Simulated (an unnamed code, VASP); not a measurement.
# Cross-check of AlGa3N4 between VASP and the unnamed code

Aim: how closely do two programs agree when they are given the same cell, functional and k mesh? The cell is generated by rule, not measured, and may not be a known phase. The cell is taken from a series of runs on this material, whose earlier steps may have relaxed, scaled, displaced or heated it; both programs get it as it stands.

Method: plane waves, with VASP 6.6.1 beside it; LDA, in the unnamed code.

The structure was built from a prototype and need not be the compound's stable phase.

## 1. The structure

Symmetry: P-43m, No. 215, cubic system. Conventional cell: a = 4.427 Å, b = 4.427 Å, c = 4.427 Å, α = 90.00°, β = 90.00°, γ = 90.00°. N has 1 Al at 1.88 Å and 3 Ga at 1.93 Å nearest. Al has 4 N at 1.88 Å nearest. Nearest to Ga lie 4 N at 1.93 Å. Farther neighbours and most contacts between anions are not listed.

Structure file:

```xyz
8
Lattice="4.4267 0.0000 0.0000 0.0000 4.4267 0.0000 0.0000 0.0000 4.4267" Properties=species:S:1:pos:R:3 pbc="T T T"
N     1.0853    1.0853    1.0853
N     3.3414    3.3414    1.0853
N     3.3414    1.0853    3.3414
N     1.0853    3.3414    3.3414
Al    0.0000    0.0000    0.0000
Ga    2.2134    2.2134    0.0000
Ga    2.2134    0.0000    2.2134
Ga    0.0000    2.2134    2.2134
```

## 2. VASP: zone-centre phonons, LDA

Second derivatives magnify differences that forces hide, and they need a tight electronic threshold.

Lines of VASP's logs that name or quote its potential files are left out.

INCAR reads:

```
SYSTEM = AlGa3N4
PREC = Accurate
ENCUT = 600
EDIFF = 1E-08
NELM = 120
ISMEAR = 0
SIGMA = 0.01
LREAL = .FALSE.
ALGO = Normal
GGA = CA
NBANDS = 39
LORBIT = 11
LWAVE = .FALSE.
LCHARG = .FALSE.
ISIF = 2
IBRION = 8
LEPSILON = .TRUE.
LASPH = .TRUE.
GGA_COMPAT = .FALSE.
EFERMI = MIDGAP
KPAR = 2
```

POSCAR reads:

```
AlGa3N4
1.0
    4.4267050635      0.0000000000      0.0000000000
    0.0000000000      4.4267050635      0.0000000000
    0.0000000000      0.0000000000      4.4267050635
N Al Ga
4 1 3
Direct
    0.2451807005      0.2451807005      0.2451807005
    0.7548192995      0.7548192995      0.2451807005
    0.7548192995      0.2451807005      0.7548192995
    0.2451807005      0.7548192995      0.7548192995
    0.0000000000      0.0000000000      0.0000000000
    0.5000000000      0.5000000000      0.0000000000
    0.5000000000      0.0000000000      0.5000000000
    0.0000000000      0.5000000000      0.5000000000
```

KPOINTS reads:

```
Automatic mesh
0
Gamma
6 6 6
0 0 0
```

Potentials, in the order of the species: N, Al and Ga_d (LDA family, release 64).

On the command line:

```sh
$ mpirun -np 2 vasp_std
```

Numbers of over 12 decimals in the logs are rounded to 6 here.

Output:

```text
[banner, memory and clock lines left out]
running    2 mpi-ranks, on    1 nodes
 distrk:  each k-point on    1 cores,    2 groups
 distr:  one band on    1 cores,    1 groups

 POSCAR found type information on POSCAR N AlGa
 POSCAR found :  3 types and       8 ions
 LDA part: xc-table for (Slater(with rela. corr.)+CA(PZ))
 , standard interpolation
 POSCAR, INCAR and KPOINTS ok, starting setup
 FFT: planning ... GRIDC
 FFT: planning ... GRID_SOFT
 FFT: planning ... GRID
 WAVECAR not read
 entering main loop
       N       E                     dE             d eps       ncg     rms          rms(c)
DAV:   1     0.699607569890E+03    0.69961E+03   -0.30687E+04  1706   0.294E+03
DAV:   2     0.596482819791E+02   -0.63996E+03   -0.60602E+03  1656   0.736E+02
DAV:   3    -0.591740597529E+02   -0.11882E+03   -0.11521E+03  1757   0.214E+02
DAV:   4    -0.669842278518E+02   -0.78102E+01   -0.77461E+01  2120   0.579E+01
DAV:   5    -0.671854098519E+02   -0.20118E+00   -0.20078E+00  1920   0.906E+00    0.159E+01
DAV:   6    -0.581620988842E+02    0.90233E+01   -0.30587E+01  2932   0.646E+01    0.468E+00
DAV:   7    -0.583280438201E+02   -0.16594E+00   -0.40135E+00  1777   0.109E+01    0.378E+00
DAV:   8    -0.582418115674E+02    0.86232E-01   -0.67140E-01  2408   0.828E+00    0.115E+00
DAV:   9    -0.581993151774E+02    0.42496E-01   -0.20588E-01  2509   0.577E+00    0.409E-01
DAV:  10    -0.582002336809E+02   -0.91850E-03   -0.13421E-02  1831   0.737E-01    0.178E-01
DAV:  11    -0.582001794041E+02    0.54277E-04   -0.18319E-03  2364   0.627E-01    0.259E-02
DAV:  12    -0.582001732752E+02    0.61289E-05   -0.28901E-04  2470   0.225E-01    0.155E-02
DAV:  13    -0.582001748774E+02   -0.16021E-05   -0.28488E-05  2542   0.465E-02    0.430E-03
DAV:  14    -0.582001753575E+02   -0.48020E-06   -0.49432E-06  1742   0.277E-02    0.164E-03
DAV:  15    -0.582001753444E+02    0.13118E-07   -0.44882E-07  2011   0.148E-02    0.607E-04
DAV:  16    -0.582001753502E+02   -0.57762E-08   -0.12298E-07  1957   0.344E-03    0.529E-04
DAV:  17    -0.582001753502E+02   -0.63665E-11   -0.13685E-08  1198   0.840E-04
   1 F= -.58200175E+02 E0= -.58200175E+02  d E =0.000000E+00
 Linear response reoptimize wavefunctions to high precision
DAV:   1    -0.582001753497E+02    0.49749E-09   -0.25383E-09  1061   0.923E-04
DAV:   2    -0.582001753500E+02   -0.28649E-09   -0.25511E-09   962   0.352E-04
DAV:   3    -0.582001753500E+02    0.90949E-11   -0.56282E-10   969   0.181E-04
 Linear response G [H, r] |phi>, progress :
  Direction:   1
       N       E                     dE             d eps       ncg     rms
RMM:   1    -0.153718736095E+03   -0.15372E+03    0.29569E+02  1930   0.357E+02
RMM:   2    -0.158922459379E+03   -0.52037E+01   -0.56076E+02  2826   0.930E+01
RMM:   3    -0.166114550273E+03   -0.71921E+01   -0.57057E+01  3121   0.305E+01
RMM:   4    -0.166609010952E+03   -0.49446E+00   -0.52875E+00  3204   0.791E+00
RMM:   5    -0.166644674461E+03   -0.35664E-01   -0.33105E-01  3259   0.241E+00
RMM:   6    -0.166661491434E+03   -0.16817E-01   -0.10635E-01  3298   0.823E-01
RMM:   7    -0.166658130104E+03    0.33613E-02   -0.21901E-03  3377   0.296E-01
RMM:   8    -0.166658730813E+03   -0.60071E-03    0.11088E-03  3458   0.122E-01
RMM:   9    -0.166658614106E+03    0.11671E-03    0.42538E-03  3577   0.521E-02
RMM:  10    -0.166658988588E+03   -0.37448E-03    0.82450E-04  3501   0.267E-02
RMM:  11    -0.166659057984E+03   -0.69397E-04    0.20521E-04  3519   0.157E-02
RMM:  12    -0.166659073505E+03   -0.15520E-04    0.81938E-05  3391   0.118E-02
RMM:  13    -0.166659102115E+03   -0.28610E-04   -0.15930E-04  3288   0.987E-03
RMM:  14    -0.166659093109E+03    0.90058E-05   -0.48350E-05  3131   0.960E-03
RMM:  15    -0.166659119727E+03   -0.26618E-04   -0.94731E-04  2989   0.935E-03
RMM:  16    -0.166659107706E+03    0.12021E-04   -0.10658E-03  2972   0.951E-03
 Linear response G [H, r] |phi>, progress :
  Direction:   2
       N       E                     dE             d eps       ncg     rms
RMM:   1    -0.157053877275E+03   -0.15705E+03    0.22117E+02  1935   0.363E+02
RMM:   2    -0.161393061574E+03   -0.43392E+01   -0.48734E+02  2826   0.941E+01
RMM:   3    -0.175968301505E+03   -0.14575E+02   -0.54788E+01  3096   0.312E+01
RMM:   4    -0.176809006465E+03   -0.84070E+00   -0.58400E+00  3200   0.831E+00
RMM:   5    -0.176831678472E+03   -0.22672E-01   -0.36927E-01  3261   0.264E+00
RMM:   6    -0.176854447322E+03   -0.22769E-01   -0.11250E-01  3295   0.963E-01
RMM:   7    -0.176853259798E+03    0.11875E-02    0.68891E-03  3407   0.364E-01
RMM:   8    -0.176854500758E+03   -0.12410E-02    0.97798E-03  3477   0.151E-01
RMM:   9    -0.176855546612E+03   -0.10459E-02    0.24881E-03  3603   0.642E-02
RMM:  10    -0.176855583127E+03   -0.36515E-04    0.26591E-03  3519   0.328E-02
RMM:  11    -0.176855850165E+03   -0.26704E-03    0.10773E-04  3531   0.186E-02
RMM:  12    -0.176855837040E+03    0.13125E-04    0.25754E-04  3368   0.136E-02
[...]
RMM:  13    -0.109900714360E+01   -0.78890E-07   -0.17902E-08  6565   0.153E-04    0.673E-06
 change of polarisation eV/A/(eV/A) component  1 :     2.083    -0.359    -0.092
 dielectric tensor                  component  1 :     5.344    -0.749    -0.192
 Linear response to external field, progress :
  Direction:   2
[...]
RMM:   1    -0.244275274976E+00   -0.24428E+00    0.13717E-01 13936   0.262E+00
RMM:   2    -0.236629620086E+00    0.76457E-02   -0.16085E-02  9471   0.855E-01    0.155E-01
RMM:   3    -0.237486043755E+00   -0.85642E-03   -0.26823E-03 10275   0.291E-01    0.742E-02
RMM:   4    -0.238625815411E+00   -0.11398E-02   -0.96041E-04 10529   0.143E-01    0.158E-02
RMM:   5    -0.238659778360E+00   -0.33963E-04   -0.45067E-05 10540   0.358E-02    0.639E-03
RMM:   6    -0.238661510188E+00   -0.17318E-05   -0.60502E-06 10777   0.107E-02    0.131E-03
RMM:   7    -0.238671213026E+00   -0.97028E-05   -0.14446E-06  9908   0.380E-03    0.686E-04
RMM:   8    -0.238669650819E+00    0.15622E-05   -0.35746E-07 10776   0.130E-03    0.273E-04
RMM:   9    -0.238670074312E+00   -0.42349E-06   -0.72849E-08 10856   0.463E-04    0.878E-05
RMM:  10    -0.238669700071E+00    0.37424E-06   -0.50389E-09 11412   0.161E-04    0.493E-05
RMM:  11    -0.238669701243E+00   -0.11720E-08   -0.75974E-09 10637   0.630E-05    0.109E-05
 first order change of Fermi-energy   0.13023E+00
 force on displaced ion       1 direction 1 : -19.204  -0.473  -0.473
 Born effective charge ion    1 direction 1 :  -2.585   0.055   0.055
 Linear response progress:
  Degree of freedom:   2/  4
       N       E                     dE             d eps       ncg     rms          rms(c)
RMM:   1    -0.130267049169E-01   -0.13027E-01    0.20088E-02  9741   0.855E-01
RMM:   2    -0.886611068417E-02    0.41606E-02   -0.39982E-03  7709   0.314E-01    0.117E-01
RMM:   3    -0.856688651175E-02    0.29922E-03   -0.74494E-04  7705   0.123E-01    0.497E-02
RMM:   4    -0.851177130513E-02    0.55115E-04   -0.60256E-05  8220   0.398E-02    0.270E-02
RMM:   5    -0.849498454742E-02    0.16787E-04   -0.26607E-05  8088   0.261E-02    0.580E-03
RMM:   6    -0.848903196735E-02    0.59526E-05    0.23233E-06  8058   0.792E-03    0.187E-03
RMM:   7    -0.848745543612E-02    0.15765E-05   -0.33240E-07  8167   0.247E-03    0.410E-04
RMM:   8    -0.848718781691E-02    0.26762E-06    0.22609E-07  8067   0.746E-04    0.863E-05
RMM:   9    -0.848725108924E-02   -0.63272E-07   -0.11913E-08  8398   0.237E-04    0.393E-05
RMM:  10    -0.848723658756E-02    0.14502E-07    0.12320E-08  8326   0.770E-05    0.111E-05
RMM:  11    -0.848724397883E-02   -0.73913E-08   -0.35225E-10  8351   0.307E-05    0.486E-06
 first order change of Fermi-energy   0.14002E-01
 force on displaced ion       5 direction 1 : -21.406   0.000  -0.000
 Born effective charge ion    5 direction 1 :   2.544   0.000   0.000
 Linear response progress:
  Degree of freedom:   3/  4
       N       E                     dE             d eps       ncg     rms          rms(c)
RMM:   1    -0.173502113882E+00   -0.17350E+00    0.28188E-01  8513   0.677E+00
RMM:   2    -0.168938354715E+00    0.45638E-02   -0.52763E-02 11440   0.133E+00    0.814E-02
RMM:   3    -0.168781085926E+00    0.15727E-03   -0.77483E-03 12421   0.377E-01    0.414E-02
RMM:   4    -0.168378382714E+00    0.40270E-03   -0.15778E-03 12740   0.115E-01    0.143E-02
RMM:   5    -0.168205599060E+00    0.17278E-03   -0.39704E-04 13010   0.399E-02    0.369E-03
RMM:   6    -0.168181788888E+00    0.23810E-04   -0.14898E-04 13102   0.139E-02    0.573E-04
RMM:   7    -0.168178195507E+00    0.35934E-05   -0.97635E-05 13256   0.547E-03    0.251E-04
RMM:   8    -0.168172383673E+00    0.58118E-05   -0.32717E-05 13266   0.235E-03    0.701E-05
RMM:   9    -0.168170836502E+00    0.15472E-05   -0.20185E-05 13339   0.109E-03    0.450E-05
RMM:  10    -0.168169404531E+00    0.14320E-05   -0.82832E-06 13271   0.528E-04    0.969E-06
RMM:  11    -0.168168908601E+00    0.49593E-06   -0.29112E-06 13444   0.272E-04    0.563E-06
RMM:  12    -0.168168988093E+00   -0.79491E-07   -0.38315E-06 13358   0.150E-04    0.141E-06
RMM:  13    -0.168168715227E+00    0.27287E-06   -0.11273E-06 13539   0.888E-05    0.726E-07
RMM:  14    -0.168168701723E+00    0.13503E-07   -0.98535E-07 13171   0.562E-05    0.752E-07
RMM:  15    -0.168168635681E+00    0.66042E-07   -0.39429E-07 13240   0.389E-05    0.186E-07
RMM:  16    -0.168168637801E+00   -0.21203E-08   -0.41003E-07 11595   0.287E-05    0.232E-07
RMM:  17    -0.168168610662E+00    0.27139E-07   -0.14318E-07 10203   0.229E-05    0.367E-07
RMM:  18    -0.168168618951E+00   -0.82881E-08   -0.22434E-07  9503   0.194E-05    0.574E-07
RMM:  19    -0.168168610979E+00    0.79710E-08   -0.14054E-07  9531   0.173E-05    0.856E-07
RMM:  20    -0.168168607691E+00    0.32887E-08   -0.11189E-07  8836   0.158E-05    0.713E-07
RMM:  21    -0.168168604937E+00    0.27539E-08   -0.85396E-08  8641   0.150E-05    0.714E-07
 first order change of Fermi-energy   0.21960E-01
 force on displaced ion       6 direction 1 : -19.403   0.000   0.000
 Born effective charge ion    6 direction 1 :   2.566   0.000   0.000
 Linear response progress:
  Degree of freedom:   4/  4
       N       E                     dE             d eps       ncg     rms          rms(c)
RMM:   1    -0.172934422724E+00   -0.17293E+00    0.29621E-01  5553   0.680E+00
RMM:   2    -0.168816126055E+00    0.41183E-02   -0.52291E-02  7385   0.132E+00    0.781E-02
RMM:   3    -0.168415502514E+00    0.40062E-03   -0.54079E-03  8028   0.364E-01    0.415E-02
RMM:   4    -0.168078109162E+00    0.33739E-03   -0.46601E-04  8258   0.114E-01    0.124E-02
RMM:   5    -0.168005202103E+00    0.72907E-04   -0.11401E-04  8448   0.382E-02    0.356E-03
RMM:   6    -0.167995621981E+00    0.95801E-05   -0.15525E-05  8476   0.135E-02    0.150E-03
RMM:   7    -0.167996485262E+00   -0.86328E-06   -0.19870E-05  8593   0.534E-03    0.249E-04
RMM:   8    -0.167995106295E+00    0.13790E-05   -0.17592E-06  8626   0.224E-03    0.103E-04
RMM:   9    -0.167995164305E+00   -0.58010E-07   -0.34437E-06  8591   0.103E-03    0.304E-05
RMM:  10    -0.167994695212E+00    0.46909E-06    0.27474E-07  8594   0.507E-04    0.200E-05
RMM:  11    -0.167994673797E+00    0.21415E-07   -0.57398E-07  8558   0.271E-04    0.350E-06
RMM:  12    -0.167994608221E+00    0.65576E-07    0.36950E-07  8510   0.150E-04    0.535E-06
RMM:  13    -0.167994626880E+00   -0.18659E-07    0.56398E-08  8584   0.905E-05    0.930E-07
RMM:  14    -0.167994618619E+00    0.82614E-08    0.95310E-08  8698   0.567E-05    0.132E-06
 first order change of Fermi-energy  -0.36794E-05
 force on displaced ion       6 direction 3 :   0.000   0.000 -18.590
 Born effective charge ion    6 direction 3 :   0.000   0.000   2.661
 Born effective charges drift removed
 Linear response finished
```

(Continued in part 2 of 3.)

[Lines on the potential files, build, host, timing and source positions are cut from VASP's logs without a mark.]

[Logs are printed without paths, hosts, clocks, repeated set-up lines and the standing remarks that a program may print on its own settings, such as how far it seeks lower states.]

[Hosts, paths, dates, database ids (printed as entryN), source tags and the programs' standing remarks are cut or masked in the printed files.]

[VASP runs that did not converge can be left out without a line of their own.]
